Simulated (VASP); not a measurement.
# CuSn (P4/nmm) in VASP: single point with r2SCAN

Aim: the single point of CuSn with r2SCAN.

Program: VASP 6.6.1. These are calculated values, not measurements. Logs are shortened: lines on timing, memory, paths and dates and some standing lists are left out, and cuts for length are marked.

### 1 The cell of the first run

The typed cell holds 4 atoms: a = 4.349 Å, b = 4.349 Å, c = 3.872 Å, α = 90.00°, β = 90.00°, γ = 90.00°.

### 2 Single point, r2SCAN

Input file POSCAR:

```
CuSn
1.0
    4.3486921014      0.0000000000      0.0000000000
    0.0000000000      4.3486921014      0.0000000000
    0.0000000000      0.0000000000      3.8721752408
Cu Sn
2 2
Direct
    0.0000000000      0.5000000000      0.5001852360
    0.5000000000      0.0000000000      0.4998147640
    0.0000000000      0.0000000000      0.0000000000
    0.5000000000      0.5000000000      0.0000000000
```

Input file INCAR.step1:

```
  ALGO = Normal
  EDIFF = 1E-4
  ENCUT = 520
  GGA = PE
  ISMEAR = 0
  LASPH = True
  LCHARG = False
  LREAL = False
  LWAVE = True
  NBANDS = 33
  NELM = 100
  PREC = Accurate
  SIGMA = 0.1
```

Input file INCAR.step2:

```
  ALGO = Normal
  EDIFF = 1E-6
  ENCUT = 520
  ISIF = 2
  ISMEAR = 0
  ISTART = 1
  LASPH = True
  LCHARG = False
  LMIXTAU = True
  LREAL = False
  LWAVE = False
  METAGGA = R2SCAN
  NBANDS = 33
  NELM = 100
  PREC = Accurate
  SIGMA = 0.1
```

Input file KPOINTS:

```
k-points
0
Gamma
  10 10 14
```

Potentials or basis: VASP PAW PBE potentials, release 64 (Cu, Sn_d).

Run with:

```
> cat potpaw_PBE.64/Cu/POTCAR potpaw_PBE.64/Sn_d/POTCAR > POTCAR
> cp INCAR.step1 INCAR
> mpirun -np 1 vasp_std > vasp.out
> cp INCAR.step2 INCAR
> mpirun -np 1 vasp_std > vasp.out
```

OUTCAR:

```text
EDIFF = 1E-6
   ENCUT = 520
   ISIF = 2
   ISMEAR = 0
   ISTART = 1
   LASPH = True
   LREAL = False
   METAGGA = R2SCAN
   NELM = 100
   PREC = Accurate

 ion  position               nearest neighbor table
   1  0.000  0.500  0.500-   3 2.91   4 2.91   3 2.91   4 2.91   3 2.91   3 2.91   4 2.91   4 2.91

   2  0.500  0.000  0.500-   3 2.91   4 2.91   4 2.91   3 2.91   4 2.91   3 2.91   3 2.91   4 2.91

   3  0.000  0.000  0.000-   1 2.91   2 2.91   1 2.91   2 2.91   1 2.91   1 2.91   2 2.91   2 2.91
                             4 3.07   4 3.07   4 3.07   4 3.07
   4  0.500  0.500  0.000-   1 2.91   2 2.91   2 2.91   1 2.91   1 2.91   2 2.91   1 2.91   2 2.91
                             3 3.07   3 3.07   3 3.07   3 3.07

  LATTYP: Found a simple tetragonal cell.
 ALAT       =     4.3486921014
 C/A-ratio  =     0.8904229480

  Lattice vectors:

 A1 = (   4.3486921014,   0.0000000000,   0.0000000000)
 A2 = (   0.0000000000,   4.3486921014,   0.0000000000)
 A3 = (   0.0000000000,   0.0000000000,   3.8721752408)

Analysis of symmetry for initial positions (statically):
=====================================================================
 Subroutine PRICEL returns:
 Original cell was already a primitive cell.

 Routine SETGRP: Setting up the symmetry group for a
 simple tetragonal supercell.

 Subroutine GETGRP returns: Found 16 space group operations
 (whereof  8 operations were pure point group operations)
 out of a pool of 16 trial point group operations.

The static configuration has the point symmetry D_2d.
 The point group associated with its full space group is D_4h.

Analysis of symmetry for dynamics (positions and initial velocities):
=====================================================================
 Subroutine PRICEL returns:
 Original cell was already a primitive cell.

 Routine SETGRP: Setting up the symmetry group for a
 simple tetragonal supercell.

 Subroutine GETGRP returns: Found 16 space group operations
 (whereof  8 operations were pure point group operations)
 out of a pool of 16 trial point group operations.

The dynamic configuration has the point symmetry D_2d.
 The point group associated with its full space group is D_4h.

 Subroutine INISYM returns: Found 16 space group operations
 (whereof  8 operations are pure point group operations),
 and found     1 'primitive' translations

----------------------------------------------------------------------------------------

                                     Primitive cell

  volume of cell :      73.2272

  direct lattice vectors                    reciprocal lattice vectors
     4.348692101  0.000000000  0.000000000     0.229954197  0.000000000  0.000000000
     0.000000000  4.348692101  0.000000000     0.000000000  0.229954197  0.000000000
     0.000000000  0.000000000  3.872175241     0.000000000  0.000000000  0.258252775

  length of vectors
     4.348692101  4.348692101  3.872175241     0.229954197  0.229954197  0.258252775

  position of ions in fractional coordinates (direct lattice)
     0.000000000  0.500000000  0.500185236
     0.500000000  0.000000000  0.499814764
     0.000000000  0.000000000  0.000000000
     0.500000000  0.500000000  0.000000000

  ion indices of the primitive-cell ions
   primitive index   ion index
                 1           1
                 2           2
                 3           3
                 4           4

----------------------------------------------------------------------------------------

 KPOINTS: k-points

Automatic generation of k-mesh.
 Grid dimensions read from file:
 generate k-points for:   10   10   14

 Generating k-lattice:

  Cartesian coordinates                     Fractional coordinates (reciprocal lattice)
     0.022995420  0.000000000  0.000000000     0.100000000  0.000000000  0.000000000
     0.000000000  0.022995420  0.000000000     0.000000000  0.100000000  0.000000000
     0.000000000  0.000000000  0.018446627     0.000000000  0.000000000  0.071428571

  Length of vectors
     0.022995420  0.022995420  0.018446627

  Shift w.r.t. Gamma in fractional coordinates (k-lattice)
     0.000000000  0.000000000  0.000000000

 Subroutine IBZKPT returns following result:
 ===========================================

 Found    168 irreducible k-points:

 Following reciprocal coordinates:
            Coordinates               Weight
  0.000000  0.000000  0.000000      1.000000
  0.100000  0.000000  0.000000      4.000000
  0.200000  0.000000  0.000000      4.000000
  0.300000  0.000000  0.000000      4.000000
  0.400000  0.000000  0.000000      4.000000
  0.500000  0.000000  0.000000      2.000000
[... 16 lines left out ...]
  0.100000  0.000000  0.071429      8.000000
  0.200000  0.000000  0.071429      8.000000
 [... further k-points ...]
   k-points           NKPTS =    168   k-points in BZ     NKDIM =    168   number of bands    NBANDS=     33
   number of dos      NEDOS =    301   number of ions     NIONS =      4
   total plane-waves  NPLWV =  30720
   dimension x,y,z NGX =    32 NGY =   32 NGZ =   30
   dimension x,y,z NGXF=    64 NGYF=   64 NGZF=   60
   ions per type =               2   2
   NGX,Y,Z   is equivalent  to a cutoff of  12.23, 12.23, 12.88 a.u.
   NGXF,Y,Z  is equivalent  to a cutoff of  24.47, 24.47, 25.76 a.u.
 SYSTEM =  unknown system
   PREC   = accura    normal or accurate (medium, high low for compatibility)
   ISTART =      1    job   : 0-new  1-cont  2-samecut
   ICHARG =      0    charge: 1-file 2-atom 10-const
   ISPIN  =      1    spin polarized calculation?
   LNONCOLLINEAR =      F non collinear calculations
   LSORBIT =      F    spin-orbit coupling
   LASPH  =      T    aspherical Exc in radial PAW
   ENCUT  =  520.0 eV  38.22 Ry    6.18 a.u.   8.09  8.09  7.20*2*pi/ulx,y,z
   NELM   =    100;   NELMIN=  2; NELMDL=  0     # of ELM steps
   EDIFF  = 0.1E-05   stopping-criterion for ELM
   LREAL  =      F    real-space projection
[... 7 lines left out ...]
   TEBEG  =    0.0;   TEEND  =   0.0 temperature during run
   PSTRESS=    0.0 pullay stress
   NELECT =      50.0000    total number of electrons
   NUPDOWN=      -1.0000    fix difference up-down
   EMIN   =  10.00;   EMAX   =-10.00  energy-range for DOS
   EFERMI =   0.00;   METHOD = LEGACY
   ISMEAR =     0;   SIGMA  =   0.10  broadening in eV -4-tet -1-fermi 0-gaus
   EFERMI_NEDOS =   21; number of points for ismear=-14 and -15
   IALGO  =     38    algorithm
   IMIX   =      4    mixing-type and parameters
     AMIX     =   0.40;   BMIX     =  1.00
     AMIX_MAG =   1.60;   BMIX_MAG =  1.00
  volume/ion in A,a.u.               =      18.31       123.54
  Fermi-wavevector in a.u.,A,eV,Ry     =   1.441587  2.724204 28.275244  2.078172
  Thomas-Fermi vector in A             =   2.560202
   LORBIT       =      0    0 simple, 1 ext, 2 COOP (PROOUT), +10 PAW based schemes
   METAGGA = R2SCAN    functional components
   LHFCALC =     F    Hartree Fock is set to
   AEXX    =    0.0000 exact exchange contribution
   IVDW    =     0    specifies the selected vdW correction
   LEPSILON=     F    determine dielectric tensor
   LRPA    =     F    only Hartree local field effects (RPA)
 non-spin polarized calculation
 Gauss-broadening in eV      SIGMA  =   0.10
  energy-cutoff  :      520.00
  volume of cell :       73.23
 maximum number of plane-waves:      2004
   NGX = 17   NGY = 17   NGZ = 15

 number of electron      49.9999975 magnetization

 Free energy of the ion-electron system (eV)
  ---------------------------------------------------
  ext. energy  EPLUGINS =         0.00000000
  ---------------------------------------------------
  free energy    TOTEN  =       -69.91865387 eV

  energy without entropy =      -69.91112885  energy(sigma->0) =      -69.91489136

 E-fermi :   8.8417     XC(G=0): -12.4240

 val. band max:        8.8297434533   @ k =   0.3000   0.1000   0.0000
 cond. band min:       8.8570780264   @ k =   0.4000   0.0000   0.0714
 fundamental gap:      0.0273345731
 Fermi energy:         8.8416597594

 k-point     1 :       0.0000    0.0000    0.0000
  band No.  band energies     occupation
      1     -13.7170      2.00000
      2     -13.5873      2.00000
      3     -13.5210      2.00000
      4     -13.4618      2.00000
      5     -13.4618      2.00000
      6     -13.3423      2.00000
[... 25 lines left out ...]
     32      16.5506      0.00000
     33      16.9662      0.00000

 k-point     2 :       0.1000    0.0000    0.0000
  band No.  band energies     occupation
      1     -13.7049      2.00000
      2     -13.5797      2.00000
      3     -13.5155      2.00000
      4     -13.4590      2.00000
      5     -13.4588      2.00000
      6     -13.3455      2.00000
[... 25 lines left out ...]
     32      16.6621      0.00000
     33      16.6893      0.00000

 k-point     3 :       0.2000    0.0000    0.0000
  band No.  band energies     occupation
      1     -13.6693      2.00000
      2     -13.5577      2.00000
      3     -13.4997      2.00000
      4     -13.4510      2.00000
      5     -13.4503      2.00000
      6     -13.3545      2.00000
[... 25 lines left out ...]
     32      16.5348      0.00000
     33      16.9927      0.00000

 k-point     4 :       0.3000    0.0000    0.0000
  band No.  band energies     occupation
      1     -13.6130      2.00000
      2     -13.5243      2.00000
      3     -13.4757      2.00000
      4     -13.4385      2.00000
      5     -13.4370      2.00000
      6     -13.3683      2.00000
[... 25 lines left out ...]
     32      16.8714      0.00000
     33      17.5325      0.00000

 k-point     5 :       0.4000    0.0000    0.0000
  band No.  band energies     occupation
      1     -13.5405      2.00000
      2     -13.4838      2.00000
      3     -13.4467      2.00000
      4     -13.4224      2.00000
      5     -13.4203      2.00000
      6     -13.3981      2.00000
[... 604 lines left out ...]
 k-point    22 :       0.0000    0.0000    0.0714
  band No.  band energies     occupation
      1     -13.7169      2.00000
      2     -13.5870      2.00000
      3     -13.5190      2.00000
      4     -13.4625      2.00000
      5     -13.4625      2.00000
      6     -13.3428      2.00000
[... 25 lines left out ...]
     32      16.0425      0.00000
     33      16.5911      0.00000

 k-point    23 :       0.1000    0.0000    0.0714
  band No.  band energies     occupation
      1     -13.7047      2.00000
      2     -13.5794      2.00000
      3     -13.5134      2.00000
      4     -13.4598      2.00000
      5     -13.4596      2.00000
      6     -13.3459      2.00000
[... 25 lines left out ...]
     32      16.1466      0.00000
     33      16.8283      0.00000

 k-point    24 :       0.2000    0.0000    0.0714
  band No.  band energies     occupation
      1     -13.6691      2.00000
      2     -13.5574      2.00000
      3     -13.4976      2.00000
      4     -13.4519      2.00000
      5     -13.4510      2.00000
      6     -13.3550      2.00000
[... 25 lines left out ...]
     32      16.4546      0.00000
     33      16.5736      0.00000

 [... further k-points ...]
[... 5 lines left out ...]
  --------------------------------------------------------------------------------------
  -------------------------------------------------------------------------------------
  Total        0.0132574      0.0132574      0.0900817      0.0000000      0.0000000      0.0000000
  in kB        0.2900668      0.2900668      1.9709455      0.0000000      0.0000000      0.0000000
  external PRESSURE =       0.8503597 kB  Pullay stress =       0.0000000 kB

 VOLUME and BASIS-vectors are now :
 -----------------------------------------------------------------------------
  energy-cutoff  :      520.00
  volume of cell :       73.23
      direct lattice vectors                 reciprocal lattice vectors
     4.348692101  0.000000000  0.000000000     0.229954197  0.000000000  0.000000000
     0.000000000  4.348692101  0.000000000     0.000000000  0.229954197  0.000000000
     0.000000000  0.000000000  3.872175241     0.000000000  0.000000000  0.258252775

 POSITION                                       TOTAL-FORCE (eV/Angst)
 -----------------------------------------------------------------------------------
      0.00000      2.17435      1.93680         0.000000      0.000000      0.000338
      2.17435      0.00000      1.93537         0.000000      0.000000     -0.000338
      0.00000      0.00000      0.00000         0.000000     -0.000000      0.000000
      2.17435      2.17435      0.00000         0.000000      0.000000      0.000000
 -----------------------------------------------------------------------------------
    total drift:                                0.000000     -0.000000     -0.000000

  FREE ENERGIE OF THE ION-ELECTRON SYSTEM (eV)
  ---------------------------------------------------
  free  energy   TOTEN  =       -69.9186538713 eV

  energy  without entropy=      -69.9111288460  energy(sigma->0) =      -69.91489136
```

It took 15 min on 1 thread of Intel Xeon 8259CL, shared host; peak memory 0.44 GiB.

What came out:

```yaml
Free_energy: -69.9187 eV
Pressure: 0.1 GPa
Band_gap_on_the_k_mesh: zero (bands 25 and 26 overlap by 5.55 eV)
```

Levels at points of the mesh, in eV from the Fermi level:
| k point | band 23 | band 24 | band 25 | band 26 | band 27 | band 28 |
| --- | --- | --- | --- | --- | --- | --- |
| (0.00, 0.00, 0.00) | -2.54 | -1.48 | -1.46 | 0.79 | 2.28 | 4.44 |
| (0.50, 0.00, 0.00) | -0.37 | -0.37 | 0.42 | 0.42 | 1.56 | 1.56 |
| (0.50, 0.50, 0.00) | -2.31 | -2.31 | 3.51 | 3.51 | 4.97 | 4.97 |
| (0.00, 0.00, 0.50) | -2.54 | -0.01 | -0.01 | 1.86 | 1.86 | 2.09 |
| (0.50, 0.00, 0.50) | -2.79 | -2.79 | 1.67 | 1.67 | 1.74 | 1.74 |
| (0.50, 0.50, 0.50) | -2.92 | -2.92 | -2.04 | -2.04 | -0.76 | -0.76 |

Caveat: the PAW data sets were made with another functional, which shifts forces and pressure a little; spin-orbit coupling is left out, which moves the levels of the heavy elements.

The gap in the log of VASP goes by the Fermi energy; the results here count the filled bands.